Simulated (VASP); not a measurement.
Computed with LDA (Ceperley-Alder, Perdew-Zunger), VASP's LDA PAW potentials (set 64) (plane waves; VASP 6.6.1).

VASP input:

### INCAR
```
! general
SYSTEM   =  ZrSe2
PREC     =  Accurate
ENCUT    =  500
LREAL    =  F   ! projection in real space or not
LASPH    =  T

! electronic loop
EDIFF    =  1E-6
NELM     =  100   ! most electronic steps
ALGO     =  Normal   ! blocked Davidson
LMAXMIX  =  4

! smearing
ISMEAR   =  1   ! Methfessel-Paxton
SIGMA    =  0.1

! ions
IBRION   =  2   ! conjugate gradients
NSW      =  40   ! most ionic steps
ISIF     =  3
EDIFFG   =  -0.02   ! ionic stop
PSTRESS  =  50   ! kbar

! output
LWAVE    =  F
LCHARG   =  F
```

**KPOINTS**
```
Automatic mesh
0
Gamma
10 10 5
0 0 0
```

File POSCAR:
```
ZrSe2
1
    1.8477691216    -3.2004302135     0.0000000000
    1.8477691216     3.2004302135     0.0000000000
    0.0000000000     0.0000000000     5.9422252398
Zr Se
1 2
Direct
  0.0000000000   0.0000000000   0.0000000000
  0.3333330000   0.6666670000   0.2668880832
  0.6666670000   0.3333330000   0.7331119168
```

POTCAR, in this order: Zr_sv Se (LDA.64 set). Program: vasp_std.

The run wrote:

File OSZICAR:
```
...
DAV:   8    -0.216575900274E+02    0.11304E-01   -0.10945E-01  2624   0.192E+00    0.529E-01
DAV:   9    -0.216565468506E+02    0.10432E-02   -0.15296E-02  2280   0.944E-01    0.216E-01
DAV:  10    -0.216565129017E+02    0.33949E-04   -0.26523E-03  2816   0.300E-01    0.940E-02
DAV:  11    -0.216564497740E+02    0.63128E-04   -0.55340E-04  2304   0.128E-01    0.257E-02
DAV:  12    -0.216564486718E+02    0.11022E-05   -0.45005E-05  2416   0.454E-02    0.462E-03
DAV:  13    -0.216564477689E+02    0.90292E-06   -0.53391E-06  2336   0.118E-02
   1 F= -.19463165E+02 E0= -.19462934E+02  d E =-.194632E+02
       N       E                     dE             d eps       ncg     rms          rms(c)
DAV:   1    -0.229443388547E+02   -0.12879E+01   -0.48288E+01  2008   0.640E+01    0.137E+01
DAV:   2    -0.216433601444E+02    0.13010E+01   -0.29486E+00  1960   0.170E+01    0.412E+00
DAV:   3    -0.213719307651E+02    0.27143E+00   -0.15480E+00  2744   0.853E+00    0.184E+00
DAV:   4    -0.213946029026E+02   -0.22672E-01   -0.85066E-02  2392   0.185E+00    0.912E-01
DAV:   5    -0.214058349052E+02   -0.11232E-01   -0.42680E-02  3056   0.115E+00    0.483E-01
DAV:   6    -0.214091907314E+02   -0.33558E-02   -0.78087E-03  3208   0.511E-01    0.118E-01
DAV:   7    -0.214091695506E+02    0.21181E-04   -0.20397E-04  2008   0.129E-01    0.526E-02
DAV:   8    -0.214091555311E+02    0.14019E-04   -0.49491E-05  2928   0.538E-02    0.145E-02
DAV:   9    -0.214091546342E+02    0.89698E-06   -0.46657E-06  2384   0.146E-02
   2 F= -.19437874E+02 E0= -.19437916E+02  d E =0.252907E-01
       N       E                     dE             d eps       ncg     rms          rms(c)
DAV:   1    -0.220100795546E+02   -0.60092E+00   -0.13553E+01  2072   0.350E+01    0.686E+00
DAV:   2    -0.216949560832E+02    0.31512E+00   -0.12710E+00  2048   0.108E+01    0.224E+00
DAV:   3    -0.215992845212E+02    0.95672E-01   -0.29192E-01  2736   0.379E+00    0.567E-01
DAV:   4    -0.216018127965E+02   -0.25283E-02   -0.36907E-02  3056   0.114E+00    0.554E-01
DAV:   5    -0.216046228712E+02   -0.28101E-02   -0.35290E-03  2992   0.355E-01    0.291E-01
DAV:   6    -0.216067252782E+02   -0.21024E-02   -0.71535E-03  3184   0.461E-01    0.453E-02
DAV:   7    -0.216067231194E+02    0.21589E-05   -0.16366E-04  2184   0.103E-01    0.294E-02
DAV:   8    -0.216067272148E+02   -0.40954E-05   -0.79191E-06  2584   0.262E-02    0.516E-03
DAV:   9    -0.216067270848E+02    0.12994E-06   -0.60128E-07  1192   0.499E-03
   3 F= -.19517420E+02 E0= -.19517289E+02  d E =-.542550E-01
       N       E                     dE             d eps       ncg     rms          rms(c)
DAV:   1    -0.216270610182E+02   -0.20334E-01   -0.20199E+00  1856   0.106E+01    0.116E+00
DAV:   2    -0.216098404813E+02    0.17221E-01   -0.10532E-01  2104   0.282E+00    0.485E-01
DAV:   3    -0.216043603902E+02    0.54801E-02   -0.19514E-02  2920   0.100E+00    0.281E-01
DAV:   4    -0.216045408684E+02   -0.18048E-03   -0.12952E-03  2440   0.215E-01    0.165E-01
DAV:   5    -0.216047146172E+02   -0.17375E-03   -0.13971E-03  3000   0.210E-01    0.777E-02
DAV:   6    -0.216047347403E+02   -0.20123E-04   -0.10145E-04  2368   0.692E-02    0.222E-02
DAV:   7    -0.216047400012E+02   -0.52609E-05   -0.10761E-05  3368   0.252E-02    0.550E-03
DAV:   8    -0.216047400104E+02   -0.92921E-08   -0.70070E-07  1248   0.742E-03
   4 F= -.19543873E+02 E0= -.19543927E+02  d E =-.264530E-01
       N       E                     dE             d eps       ncg     rms          rms(c)
DAV:   1    -0.217460925049E+02   -0.14135E+00   -0.17635E+01  1856   0.314E+01    0.352E+00
DAV:   2    -0.215911024099E+02    0.15499E+00   -0.91096E-01  2136   0.820E+00    0.140E+00
DAV:   3    -0.215456432195E+02    0.45459E-01   -0.19430E-01  2840   0.316E+00    0.889E-01
DAV:   4    -0.215478521263E+02   -0.22089E-02   -0.14234E-02  2424   0.743E-01    0.489E-01
DAV:   5    -0.215490301695E+02   -0.11780E-02   -0.95819E-03  2824   0.577E-01    0.290E-01
DAV:   6    -0.215495100692E+02   -0.47990E-03   -0.15148E-03  2864   0.228E-01    0.580E-02
DAV:   7    -0.215495639862E+02   -0.53917E-04   -0.14034E-04  3008   0.776E-02    0.145E-02
DAV:   8    -0.215495640370E+02   -0.50817E-07   -0.89548E-06  2456   0.210E-02
   5 F= -.19570643E+02 E0= -.19571018E+02  d E =-.532225E-01
       N       E                     dE             d eps       ncg     rms          rms(c)
DAV:   1    -0.215742474180E+02   -0.24683E-01   -0.67363E-01  1856   0.619E+00    0.679E-01
DAV:   2    -0.215687586246E+02    0.54888E-02   -0.37802E-02  2152   0.168E+00    0.295E-01
DAV:   3    -0.215668674391E+02    0.18912E-02   -0.56001E-03  2864   0.545E-01    0.159E-01
DAV:   4    -0.215668808921E+02   -0.13453E-04   -0.52831E-04  3088   0.134E-01    0.101E-01
DAV:   5    -0.215669416297E+02   -0.60738E-04   -0.28672E-04  3104   0.917E-02    0.217E-02
DAV:   6    -0.215669472636E+02   -0.56339E-05   -0.13272E-05  2640   0.255E-02    0.428E-03
DAV:   7    -0.215669477860E+02   -0.52243E-06   -0.32782E-06  2352   0.114E-02
   6 F= -.19572067E+02 E0= -.19572358E+02  d E =-.546469E-01
       N       E                     dE             d eps       ncg     rms          rms(c)
DAV:   1    -0.215907743758E+02   -0.23827E-01   -0.86101E-01  1856   0.748E+00    0.851E-01
DAV:   2    -0.215806319640E+02    0.10142E-01   -0.54878E-02  2296   0.144E+00    0.386E-01
DAV:   3    -0.215783693319E+02    0.22626E-02   -0.56187E-03  2240   0.591E-01    0.131E-01
DAV:   4    -0.215779820841E+02    0.38725E-03   -0.12718E-03  2952   0.241E-01    0.769E-02
DAV:   5    -0.215779739849E+02    0.80991E-05   -0.96812E-05  2280   0.725E-02    0.219E-02
DAV:   6    -0.215779736266E+02    0.35831E-06   -0.24775E-05  3056   0.316E-02    0.996E-03
DAV:   7    -0.215779738002E+02   -0.17359E-06   -0.11929E-06  1384   0.927E-03
   7 F= -.19575023E+02 E0= -.19575240E+02  d E =-.295582E-02
       N       E                     dE             d eps       ncg     rms          rms(c)
DAV:   1    -0.215780710204E+02   -0.97394E-04   -0.12172E-04  1856   0.894E-02    0.100E-02
DAV:   2    -0.215780696439E+02    0.13764E-05   -0.76525E-06  2272   0.168E-02    0.464E-03
DAV:   3    -0.215780693382E+02    0.30570E-06   -0.71428E-07  1096   0.692E-03
   8 F= -.19575024E+02 E0= -.19575239E+02  d E =-.295659E-02
       N       E                     dE             d eps       ncg     rms          rms(c)
DAV:   1    -0.215747916789E+02    0.32780E-02   -0.66533E-01  1896   0.733E+00    0.114E+00
DAV:   2    -0.215611228524E+02    0.13669E-01   -0.66481E-02  2048   0.214E+00    0.405E-01
DAV:   3    -0.215582506565E+02    0.28722E-02   -0.87553E-03  2848   0.601E-01    0.119E-01
DAV:   4    -0.215580703405E+02    0.18032E-03   -0.15646E-03  2968   0.271E-01    0.111E-01
DAV:   5    -0.215581742362E+02   -0.10390E-03   -0.20340E-04  3048   0.945E-02    0.289E-02
DAV:   6    -0.215581898806E+02   -0.15644E-04   -0.91322E-05  2984   0.582E-02    0.789E-03
DAV:   7    -0.215581899643E+02   -0.83660E-07   -0.25286E-06  1928   0.133E-02
   9 F= -.19574064E+02 E0= -.19574198E+02  d E =0.960002E-03
       N       E                     dE             d eps       ncg     rms          rms(c)
DAV:   1    -0.215785593969E+02   -0.20370E-01   -0.27304E-01  1896   0.469E+00    0.729E-01
DAV:   2    -0.215729381627E+02    0.56212E-02   -0.28792E-02  2040   0.140E+00    0.259E-01
DAV:   3    -0.215717432161E+02    0.11949E-02   -0.35283E-03  2736   0.379E-01    0.772E-02
DAV:   4    -0.215716560746E+02    0.87142E-04   -0.79897E-04  2976   0.190E-01    0.719E-02
DAV:   5    -0.215716966940E+02   -0.40619E-04   -0.63481E-05  2808   0.569E-02    0.249E-02
DAV:   6    -0.215717070843E+02   -0.10390E-04   -0.57342E-05  2976   0.437E-02    0.526E-03
DAV:   7    -0.215717071737E+02   -0.89407E-07   -0.11803E-06  1608   0.879E-03
  10 F= -.19575470E+02 E0= -.19575658E+02  d E =-.445928E-03
```

### OUTCAR
```
------------------------ aborting loop because EDIFF is reached ----------------------------------------
  FORCE on cell =-STRESS in cart. coord.  units (eV):
  Direction    XX          YY          ZZ          XY          YZ          ZX
  --------------------------------------------------------------------------------------
  Total        1.9902750      1.9902754      1.9933885      0.0000000      0.0000000      0.0000000
  in kB       49.8506553     49.8506645     49.9286393      0.0000000      0.0000000      0.0000000
  external PRESSURE =      -0.1233470 kB  Pullay stress =      50.0000000 kB
  volume of cell :       63.97
      direct lattice vectors                 reciprocal lattice vectors
     1.798631309 -3.115321100  0.000000000     0.277989156 -0.160497099  0.000000000
     1.798631309  3.115321100 -0.000000000     0.277989156  0.160497099  0.000000000
    -0.000000000  0.000000000  5.707919431    -0.000000000  0.000000000  0.175195185
  FREE ENERGIE OF THE ION-ELECTRON SYSTEM (eV)
  ---------------------------------------------------
  free  energy   TOTEN  =       -21.5717071737 eV

  energy  without entropy=      -21.5722727488  energy(sigma->0) =      -21.57189570
  enthalpy is  TOTEN    =       -19.5754696379 eV   P V=        1.9962375359

 reached required accuracy - stopping structural energy minimisation
```
(Selected blocks of OUTCAR.)

CONTCAR:
```
ZrSe2
   1.00000000000000
     1.7986313094574764   -3.1153210997016321    0.0000000000000000
     1.7986313094574764    3.1153210997016321   -0.0000000000000000
    -0.0000000000000000    0.0000000000000000    5.7079194310632024
  Zr              Se
     1     2
Direct
     0.0000000000000000    0.0000000000000000    0.0000000000000000
     0.3333330000000032    0.6666669999999968    0.2824124494648665
     0.6666669999999968    0.3333330000000032    0.7175875505351335
```

### OUTCAR
```
 val. band max:        6.2522368050   @ k =   0.5000   0.0000   0.4000

 cond. band min:       6.3457577059   @ k =   0.0000   0.0000   0.2000


 Fermi energy:         6.3286186383

 k-point     1 :       0.0000    0.0000    0.0000
  band No.  band energies     occupation
      1     -42.5040      2.00000
      2     -20.8016      2.00000
      3     -20.6107      2.00000
      4     -20.6107      2.00000
      5      -7.8228      2.00000
      6      -5.8075      2.00000
      7       0.5418      2.00000
      8       3.6325      2.00000
      9       3.6325      2.00000
     10       6.5432     -0.00971
     11       6.5432     -0.00971
     12       6.8340     -0.00000
     13       7.4420     -0.00000
     14       7.4558     -0.00000
     15       7.4558     -0.00000
     16      10.3225      0.00000

 k-point     2 :       0.1000    0.0000    0.0000
  band No.  band energies     occupation
      1     -42.5015      2.00000
      2     -20.7936      2.00000
      3     -20.6433      2.00000
      4     -20.6175      2.00000
      5      -7.7059      2.00000
      6      -5.8235      2.00000
      7       0.7112      2.00000
      8       3.4622      2.00000
      9       3.6874      2.00000
     10       5.5314      2.00000
     11       6.0666      2.00133
     12       6.5700     -0.00338
     13       7.3361     -0.00000
     14       7.8050     -0.00000
     15       7.8735     -0.00000
     16      10.3047      0.00000

 k-point     3 :       0.2000    0.0000    0.0000
  band No.  band energies     occupation
      1     -42.4948      2.00000
      2     -20.7730      2.00000
      3     -20.7271      2.00000
      4     -20.6355      2.00000
      5      -7.3809      2.00000
      6      -5.8676      2.00000
      7       1.1790      2.00000
      8       3.0983      2.00000
      9       3.8075      2.00000
     10       3.9902      2.00000
     11       5.4183      2.00000
     12       5.8024      2.00000
     13       7.0472     -0.00000
...
```

Energy and stress use the plane-wave basis of the starting cell.

The compound is ZrSe2 in the 1T layered structure. This run relaxes it under an external pressure of 5 GPa. Symmetry was kept, so distortions that lower it aren't found.
